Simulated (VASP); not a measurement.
Given:

```xyz
5
Lattice="10.2620 -2.0951 0.0656 10.2620 2.0951 0.0656 9.8112 0.0000 3.6663" Properties=species:S:1:pos:R:3 pbc="T T T"
Bi    12.0444     0.0000     1.5078
Bi    18.2908     0.0000     2.2898
Se     0.0000     0.0000     0.0000
Se     6.6251     0.0000     0.8294
Se    23.7101     0.0000     2.9682
```

Computed with PBE GGA, VASP's PBE PAW potentials (set 64) (plane waves; VASP). Settings: 400 eV cut-off, 7×7×7 Γ-centred mesh, tetrahedra with Blöchl corrections, potentials Bi_d Se.

The cores are frozen, which limits the accuracy of field gradients. Spin–orbit coupling, which is strong in bismuth's 6p states, was left out. Without a dispersion term in the relaxation, distances and binding between the weakly bound layers, chains or molecules are unreliable, and so is what depends on them.

Q: Give the principal components of the electric field gradient (V/Å²) and the asymmetry η at each nucleus.

A: 
| atom | Vxx | Vyy | Vzz | η |
|---|---|---|---|---|
| Bi1 | -2.7 | -2.7 | 5.5 | 0.00 |
| Bi2 | -2.7 | -2.7 | 5.5 | 0.00 |
| Se3 | -35.5 | -35.5 | 71.0 | 0.00 |
| Se4 | 15.0 | 15.0 | -29.9 | 0.00 |
| Se5 | 15.0 | 15.0 | -29.9 | 0.00 |

The compound is Bi2Se3 in the tetradymite structure. It was relaxed first, which changed the volume by +9 %.
